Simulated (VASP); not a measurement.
All values below come from PBEsol GGA, VASP's PBE PAW potentials (set 64) (plane waves; VASP 6.6.1).

A VASP calculation is set up with these files.

### INCAR
```
ALGO=Normal
LREAL=F   ! projection in real space or not
LCHARG=F
LASPH=T   ! aspherical one-centre terms
ENCUT=400   ! plane-wave cut-off (eV)
SIGMA=0.05   ! width (eV)
EDIFF=1E-7
GGA=PS   ! PBEsol
ICHARG=11   ! fixed density
LWAVE=F
LORBIT=11   ! lm-projected
NELM=100   ! most electronic steps
ISMEAR=0
SYSTEM=TlBi
LMAXMIX=4
PREC=Accurate
```

File KPOINTS:
```
k-points along high-symmetry lines
15
Line-mode
Reciprocal
  0.000000   0.000000   0.000000 ! GAMMA
  0.000000   0.500000   0.000000 ! X

  0.000000   0.500000   0.000000 ! X
  0.500000   0.500000   0.000000 ! M

  0.500000   0.500000   0.000000 ! M
  0.000000   0.000000   0.000000 ! GAMMA

  0.000000   0.000000   0.000000 ! GAMMA
  0.500000   0.500000   0.500000 ! R

  0.500000   0.500000   0.500000 ! R
  0.000000   0.500000   0.000000 ! X

  0.500000   0.500000   0.500000 ! R
  0.500000   0.500000   0.000000 ! M
```

POSCAR:
```
TlBi
1
    3.8837848991    -0.0000000000     0.0000000000
   -0.0000000000     3.8837848991     0.0000000000
   -0.0000000000    -0.0000000000     3.8837848991
Tl Bi
1 1
Direct
  0.0000000000   0.0000000000   0.0000000000
  0.5000000000   0.5000000000   0.5000000000
```

POTCAR, in this order: Tl_d Bi_d (PBE.64 set). Program: vasp_std. Read from the step before: CHGCAR.

The resulting files:

### OSZICAR
```
       N       E                     dE             d eps       ncg     rms          rms(c)
DAV:   1     0.198128877230E+03    0.19813E+03   -0.13393E+04  3266   0.144E+03
DAV:   2     0.464687529815E+01   -0.19348E+03   -0.19002E+03  3322   0.371E+02
DAV:   3    -0.590239274062E+01   -0.10549E+02   -0.10354E+02  3836   0.962E+01
DAV:   4    -0.614895977419E+01   -0.24657E+00   -0.24598E+00  3676   0.148E+01
DAV:   5    -0.615727315126E+01   -0.83134E-02   -0.83121E-02  3750   0.266E+00
DAV:   6    -0.615779529290E+01   -0.52214E-03   -0.52214E-03  4468   0.543E-01
DAV:   7    -0.615780032480E+01   -0.50319E-05   -0.50322E-05  3856   0.481E-02
DAV:   8    -0.615780049315E+01   -0.16835E-06   -0.16817E-06  4184   0.747E-03
DAV:   9    -0.615780049692E+01   -0.37671E-08   -0.37042E-08  2284   0.842E-04
   1 F= -.61578005E+01 E0= -.61558046E+01  d E =-.399178E-02
```

### OUTCAR
```
 val. band max:        7.1186455891   @ k =   0.0000   0.1786   0.0000

 cond. band min:       7.1371405171   @ k =   0.0714   0.0714   0.0000



 k-point     1 :       0.0000    0.0000    0.0000
  band No.  band energies     occupation
      1     -15.5721      2.00000
      2     -15.5721      2.00000
      3     -15.5300      2.00000
      4     -15.5300      2.00000
      5     -15.5300      2.00000
      6      -5.2799      2.00000
      7      -4.1921      2.00000
      8      -4.1921      2.00000
      9      -3.9859      2.00000
     10      -3.9859      2.00000
     11      -3.9859      2.00000
     12       2.8238      2.00000
     13       6.7227      2.00000
     14       6.7227      2.00000
     15       6.7227      2.00000
     16      12.1512      0.00000
     17      12.1512      0.00000
     18      15.5529      0.00000

 k-point     2 :       0.0000    0.0357    0.0000
  band No.  band energies     occupation
      1     -15.5720      2.00000
      2     -15.5714      2.00000
      3     -15.5302      2.00000
      4     -15.5302      2.00000
      5     -15.5300      2.00000
      6      -5.2689      2.00000
      7      -4.1920      2.00000
      8      -4.1900      2.00000
      9      -3.9872      2.00000
     10      -3.9872      2.00000
     11      -3.9859      2.00000
     12       2.7812      2.00000
     13       6.7213      2.00000
     14       6.7389      2.00000
     15       6.7389      2.00000
     16      12.1588      0.00000
     17      12.2285      0.00000
     18      15.4653      0.00000

 k-point     3 :       0.0000    0.0714    0.0000
  band No.  band energies     occupation
      1     -15.5719      2.00000
      2     -15.5695      2.00000
      3     -15.5307      2.00000
      4     -15.5307      2.00000
      5     -15.5299      2.00000
      6      -5.2361      2.00000
      7      -4.1916      2.00000
      8      -4.1836      2.00000
      9      -3.9912      2.00000
     10      -3.9912      2.00000
...
```

The density is held fixed in this step, so its total energy and stress have no physical meaning. Unless said otherwise, spin-orbit coupling is left out, though it shifts the bands of the heavy elements here.

The structure was generated: TlBi was put into the CsCl type type (Pm-3m), which need not be its known phase. It was relaxed first, which changed the volume by +6 %. The result is a metal: the "val. band max" and "cond. band min" that VASP prints are only levels on either side of the Fermi level, not the edges of a gap. VASP warned that the highest band is occupied at some k-points, so more bands are needed.
